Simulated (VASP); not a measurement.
OSZICAR of a VASP run on MnSb (NiAs type):

**OSZICAR**
```
       N       E                     dE             d eps       ncg     rms          rms(c)
DAV:   1     0.221246356041E+03    0.22125E+03   -0.17457E+04  3656   0.117E+03
DAV:   2    -0.739133793591E+02   -0.29516E+03   -0.28513E+03  3240   0.353E+02
DAV:   3    -0.886418634726E+02   -0.14728E+02   -0.14402E+02  3708   0.881E+01
DAV:   4    -0.889520354071E+02   -0.31017E+00   -0.30901E+00  3434   0.124E+01
DAV:   5    -0.889586855876E+02   -0.66502E-02   -0.66493E-02  3640   0.213E+00    0.147E+01
DAV:   6    -0.854905332421E+02    0.34682E+01   -0.30656E+01  3386   0.616E+01    0.181E+01
DAV:   7    -0.821810638869E+02    0.33095E+01   -0.59374E+00  3240   0.295E+01    0.616E+00
DAV:   8    -0.818763049970E+02    0.30476E+00   -0.83723E-01  3298   0.641E+00    0.379E+00
DAV:   9    -0.817535859639E+02    0.12272E+00   -0.33388E-01  3320   0.447E+00    0.172E+00
DAV:  10    -0.819486563859E+02   -0.19507E+00   -0.11110E-01  3218   0.276E+00    0.740E-01
DAV:  11    -0.819854112618E+02   -0.36755E-01   -0.21758E-02  3402   0.986E-01    0.262E-01
DAV:  12    -0.819931872382E+02   -0.77760E-02   -0.55970E-03  3286   0.490E-01    0.117E-01
DAV:  13    -0.819940136569E+02   -0.82642E-03   -0.71245E-04  3376   0.156E-01    0.663E-02
DAV:  14    -0.819940584853E+02   -0.44828E-04   -0.11385E-04  3282   0.792E-02    0.415E-02
DAV:  15    -0.819940410839E+02    0.17401E-04   -0.85774E-05  3196   0.611E-02    0.259E-02
DAV:  16    -0.819940756703E+02   -0.34586E-04   -0.62386E-06  3322   0.226E-02    0.168E-02
DAV:  17    -0.819940947514E+02   -0.19081E-04   -0.98785E-06  3210   0.222E-02    0.293E-03
DAV:  18    -0.819941059554E+02   -0.11204E-04   -0.16629E-06  2302   0.887E-03    0.152E-03
DAV:  19    -0.819941043586E+02    0.15968E-05   -0.11350E-07  1634   0.242E-03    0.494E-04
DAV:  20    -0.819941048443E+02   -0.48569E-06   -0.20061E-08  1630   0.100E-03
   1 F= -.81994105E+02 E0= -.81994185E+02  d E =-.819941E+02  mag=     7.2484
       N       E                     dE             d eps       ncg     rms          rms(c)
DAV:   1    -0.820009851513E+02   -0.68808E-02   -0.97742E-02  3302   0.366E+00    0.814E-01
DAV:   2    -0.819972717589E+02    0.37134E-02   -0.47402E-02  3382   0.273E+00    0.879E-01
DAV:   3    -0.819944777000E+02    0.27941E-02   -0.59944E-03  3402   0.982E-01    0.127E-01
DAV:   4    -0.819943324752E+02    0.14522E-03   -0.85642E-04  3598   0.211E-01    0.842E-02
DAV:   5    -0.819942088669E+02    0.12361E-03   -0.32943E-04  3382   0.160E-01    0.312E-02
DAV:   6    -0.819942280001E+02   -0.19133E-04   -0.13898E-05  3238   0.264E-02    0.201E-02
DAV:   7    -0.819942367500E+02   -0.87498E-05   -0.47947E-06  3306   0.159E-02    0.900E-03
DAV:   8    -0.819942518478E+02   -0.15098E-04   -0.57681E-07  1676   0.660E-03    0.158E-03
DAV:   9    -0.819942554824E+02   -0.36346E-05   -0.14635E-07  1582   0.331E-03    0.908E-04
DAV:  10    -0.819942555930E+02   -0.11060E-06   -0.48892E-08  1576   0.167E-03
   2 F= -.81994256E+02 E0= -.81994226E+02  d E =-.150749E-03  mag=     7.2625
```

### Question
Which electronic solver shows in the log?

### Answer
It is blocked Davidson (ALGO = Normal, or the opening steps of other solvers). The INCAR had ALGO = Normal.

### Question
How was spin treated?

### Answer
Collinear spin (ISPIN = 2): the summary line carries one mag value, 7.26 μB in the cell.

### Question
Can the final energy be trusted as converged?

### Answer
Self-consistency was reached. It stopped with EDIFF = 1E-6, NELM = 100, NSW = 60 and EDIFFG = -0.02 after 2 ionic steps (r2SCAN meta-GGA, plane waves, VASP's PBE PAW potentials (set 64)).

The compound is MnSb in the NiAs type structure. This run relaxes it. Symmetry was kept, so distortions that lower it aren't found. The start is the result of an earlier pass.
